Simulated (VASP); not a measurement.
# Harmonic vibrations of a molecule: molecules with sulfur

PBE, harmonic vibrations, VASP 6.6.1. k mesh: 1 × 1 × 1. Cutoff, mesh and other numerical settings are chosen for each system.

| System | SMILES | Zero-point energy (eV) | Vibrational entropy at 298 K (meV/K) |
|---|---|---|---|
| AlH₃S | [AlH2][SH] | 0.599 | 0.168 |
| GaH₅S | [SH2+][GaH3-] | 0.999 | 0.482 |
| GeH₄S | [SH][GeH3] | 0.852 | 0.245 |
| C₂H₂S | C#CS | 0.715 | 0.176 |
| C₃H₄S | CC=C=S | 1.549 | 0.348 |
| AuCH₃S | C[S][Au] | 1.020 | 0.284 |
| SnS | [S][Sn] | 0.029 | 0.032 |
| BaS | [S][Ba] | 0.023 | 0.047 |
| PbS | [S][Pb] | 0.026 | 0.039 |

## Input for AlH₃S

INCAR.step1:
```
PREC = Accurate ; ENCUT = 400
EDIFF = 1E-8 ; ISMEAR = 0
SIGMA = 0.01 ; ISYM = 0
LREAL = F ; LASPH = T
NELM = 100 ; ALGO = Normal
LWAVE = F ; LCHARG = F
IBRION = 2 ; NSW = 150
ISIF = 2 ; EDIFFG = -0.002
POTIM = 0.5
```

INCAR.step2, as INCAR.step1 but for:
```
- IBRION = 2
- NSW = 150
- ISIF = 2
- EDIFFG = -0.002
- POTIM = 0.5
+ IBRION = 5
+ NFREE = 4
+ POTIM = 0.015
+ NSW = 1
```

KPOINTS:
```
k-points
0
Gamma
  1 1 1
```

POSCAR.step1:
```
AlH3S
1.0
   13.0000000000      0.0000000000      0.0000000000
    0.0000000000     11.0000000000      0.0000000000
    0.0000000000      0.0000000000     12.0000000000
Al S H
1 1 3
Direct
    0.4544538500      0.4939863600      0.5068500000
    0.5887000000      0.4686318200      0.6133750000
    0.3494076900      0.4407227300      0.5512500000
    0.4679153800      0.5630954500      0.3922916700
    0.6525923100      0.5259863600      0.5427416700
```

Commands (each step's output is kept before the next begins):
```
cat potpaw_PBE.64/Al/POTCAR potpaw_PBE.64/S/POTCAR potpaw_PBE.64/H/POTCAR > POTCAR
cp INCAR.step1 INCAR
cp POSCAR.step1 POSCAR
mpirun -np 4 vasp_gam > vasp.out
cp CONTCAR POSCAR
cp INCAR.step2 INCAR
mpirun -np 4 vasp_gam > vasp.out
```

Cost: 9 timed runs behind this (inputs of 2 to 8 atoms) took 2.7 to 44 min of wall time each (median 14 min), on 4 MPI ranks of various AMD EPYC and Intel Xeon processors. The hosts were shared, so the times are rough.
